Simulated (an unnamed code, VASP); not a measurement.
# Zr16H3C: VASP beside the unnamed code, part 3 of 3

Aim: how closely do two programs agree when they are given the same cell, functional and k mesh? Of the first pair: The structure shown is the start of the unnamed-code relaxation below; VASP solves that cell, so the two are compared at the walk's first step.

VASP 6.6.1 and the unnamed code.

So far. Step 4 (Comparison): The forces differ by 6.5 meV/Å r.m.s., which is 0.9 % of the r.m.s. force of 0.700 eV/Å (both taken over all components). Where the cell holds vacuum, a pressure given here is an average over it and none of the material. Step 5 (unnamed code: relaxation, PBE): This is the run of step 2 again, met here at its other cell.

### Step 6. VASP: single point, PBE, relaxed atoms in a fixed cell, pair 2

Level of this step: PBE; plane waves and PAW (H, C, Zr_sv) (VASP).

The same cell, functional, mesh and smearing now go to VASP, with its own data sets.

Contents of INCAR:

```
SYSTEM = Zr16H3C
PREC = Accurate
ENCUT = 520
EDIFF = 1E-06
NELM = 120
ISMEAR = -1
SIGMA = 0.05
LREAL = .FALSE.
ALGO = Normal
GGA = PE
NBANDS = 123
LASPH = .TRUE.
LORBIT = 11
LWAVE = .FALSE.
LCHARG = .FALSE.
ISIF = 2
LDIPOL = .TRUE.
IDIPOL = 3
DIPOL = 0.5 0.5 0.519
LVHAR = .TRUE.
GGA_COMPAT = .FALSE.
NELMDL = -8
KPAR = 4
```

Contents of POSCAR:

```
Zr16H3C
1.0
    6.4600000000      0.0000000000      0.0000000000
    3.2300000000      5.5945241084      0.0000000000
    0.0000000000      0.0000000000     24.3650000000
H C Zr
3 1 16
Direct
    0.3463107690      0.0768316257      0.7167372502
    0.0771282484      0.3461045357      0.7167253503
    0.0770312506      0.0769415262      0.7167263419
    0.1668329726      0.1666210740      0.6965697900
    0.9978548834      0.9982705277      0.6255990474
    0.5041020290      0.9979066280      0.6256139688
    0.9978532176      0.5039377892      0.6255971729
    0.4998257944      0.5000507718      0.6218179571
    0.8380053350      0.3309632704      0.5234071056
    0.3309072604      0.3310194038      0.5234182875
    0.8332577365      0.8333566675      0.5225919162
    0.3309637480      0.8380568714      0.5234207339
    0.0000000000      0.0000000000      0.4139134000
    0.5000000000      0.0000000000      0.4139134000
    0.0000000000      0.5000000000      0.4139134000
    0.5000000000      0.5000000000      0.4139134000
    0.8333333330      0.3333333330      0.3078185920
    0.3333333330      0.3333333330      0.3078185920
    0.8333333330      0.8333333330      0.3078185920
    0.3333333330      0.8333333330      0.3078185920
```

Contents of KPOINTS:

```
Automatic mesh
0
Gamma
6 6 1
0 0 0
```

Potentials, in the order of the species: H, C and Zr_sv (PBE family, release 64).

Command:

```bash
mpirun -np 4 vasp_std
```

The program printed:

```text
[banner, memory and clock lines left out]
running    4 mpi-ranks, on    1 nodes
[...]
[... a notice as in an earlier step ...]

 LDA part: xc-table for (Slater+PW92), standard interpolation
 POSCAR, INCAR and KPOINTS ok, starting setup
[...]
entering main loop
       N       E                     dE             d eps       ncg     rms          rms(c)
DAV:   1     0.218778336270E+04    0.21878E+04   -0.10018E+05  5736   0.144E+03
DAV:   2     0.617674309185E+02   -0.21260E+04   -0.20787E+04  5641   0.446E+02
DAV:   3    -0.129553171546E+03   -0.19132E+03   -0.18598E+03  7728   0.969E+01
DAV:   4    -0.159247424140E+03   -0.29694E+02   -0.29319E+02  8792   0.351E+01
[...]
DAV:  39    -0.149773928498E+03   -0.12612E-05   -0.15412E-07  3152   0.768E-04    0.590E-04
DAV:  40    -0.149773929561E+03   -0.10622E-05   -0.17105E-07  3248   0.629E-04    0.432E-04
DAV:  41    -0.149773929838E+03   -0.27718E-06   -0.57365E-08  2984   0.455E-04
   1 F= -.14977393E+03 E0= -.14965866E+03  d E =-.230537E+00
```

From OUTCAR (step 6):

```text
  Total       -6.9927092     -6.9918322     -5.3557504     -0.0004579      0.0001727     -0.0014370
  in kB      -12.7231301    -12.7215344     -9.7447080     -0.0008331      0.0003142     -0.0026145
  external PRESSURE =     -11.7297908 kB  Pullay stress =       0.0000000 kB

 POSITION                                       TOTAL-FORCE (eV/Angst)
 -----------------------------------------------------------------------------------
      2.48533      0.42984     17.46330         0.017756     -0.010034      0.007680
      1.61617      1.93629     17.46301         0.000622      0.022076      0.009977
      0.74614      0.43045     17.46304        -0.018854     -0.011541      0.010194
      1.61593      0.93217     16.97192        -0.001948      0.000399     -0.016616
      9.67056      5.58485     15.24272        -0.003012     -0.008501     -0.001783
      6.47974      5.58281     15.24308        -0.002742      0.003694     -0.001836
      8.07385      2.81929     15.24268         0.005010      0.004633     -0.001494
      4.84404      2.79755     15.15059         0.003716     -0.001095      0.005835
      6.48253      1.85158     12.75281        -0.000663      0.001711     -0.002033
      3.20685      1.85190     12.75309        -0.001729     -0.002171     -0.000084
      8.07459      4.66223     12.73295         0.003691     -0.001148      0.001119
      4.84495      4.68853     12.75315        -0.001363      0.001745     -0.000367
      0.00000      0.00000     10.08500         0.020989      0.011513     -0.500564
      3.23000      0.00000     10.08500        -0.021069      0.012518     -0.499856
[...]
-----------------------------------------------------------------------------------
    total drift:                                0.000011     -0.000004     -0.000180

  FREE ENERGIE OF THE ION-ELECTRON SYSTEM (eV)
  ---------------------------------------------------
  free  energy   TOTEN  =      -149.7739298379 eV

  energy  without entropy=     -149.5433929650  energy(sigma->0) =     -149.65866140

[... 2 parts as in an earlier step ...]

[... 1 further part left out ...]
[key lines of the parts left out:]
E-fermi :   1.8129
```

### Step 7. Side by side

Both answers:

| quantity | unnamed code | VASP | difference |
| --- | --- | --- | --- |
| work function, lower of the two faces (eV) | 3.61 | 3.61 | 0.00 |
| work function, higher of the two faces (eV) | 4.17 | 4.17 | 0.00 |

Forces on 10 of the 20 atoms, those with the largest forces and the largest differences (eV/Å; atoms numbered as in POSCAR):

```csv
atom,"unnamed code x, y, z","VASP x, y, z"
H1,"-0.003, 0.002, -0.002","0.018, -0.010, 0.008"
H2,"0.001, -0.001, 0.000","0.001, 0.022, 0.010"
H3,"0.001, 0.000, 0.000","-0.019, -0.012, 0.010"
Zr13,"0.021, 0.011, -0.498","0.021, 0.012, -0.501"
Zr14,"-0.021, 0.012, -0.498","-0.021, 0.013, -0.500"
Zr15,"0.000, -0.024, -0.499","0.000, -0.024, -0.501"
Zr16,"0.000, 0.000, -0.538","0.000, 0.000, -0.540"
Zr17,"-0.006, 0.003, 0.522","-0.006, 0.004, 0.520"
Zr18,"0.006, 0.004, 0.522","0.006, 0.004, 0.520"
Zr20,"0.000, -0.007, 0.522","0.000, -0.007, 0.520"
```

The forces differ by 6.4 meV/Å r.m.s., which is 3.4 % of the r.m.s. force of 0.186 eV/Å (both taken over all components). Where the cell holds vacuum, a pressure given here is an average over it and none of the material.

### Step 8. Outcome

```
r.m.s. force difference (single point, PBE, start cell, pair 1)                    : 0.93 % of the r.m.s. force
r.m.s. force difference (single point, PBE, relaxed atoms in a fixed cell, pair 2) : 6.4 meV/Å
```

**Reading.** The r.m.s. force difference is 6.4 meV/Å (single point, PBE, relaxed atoms in a fixed cell, pair 2), within the 12 meV/Å picked in this series as the mark of a large difference. How closely two codes agree says nothing of how well the functional describes the real material.

[Lines on the potential files, build, host, timing and source positions are cut from VASP's logs without a mark.]

[Logs are printed without paths, hosts, clocks, repeated set-up lines and the standing remarks that a program may print on its own settings, such as how far it seeks lower states.]

[Hosts, paths, dates, database ids (printed as entryN), source tags and the programs' standing remarks are cut or masked in the printed files.]

[VASP runs that did not converge can be left out without a line of their own.]
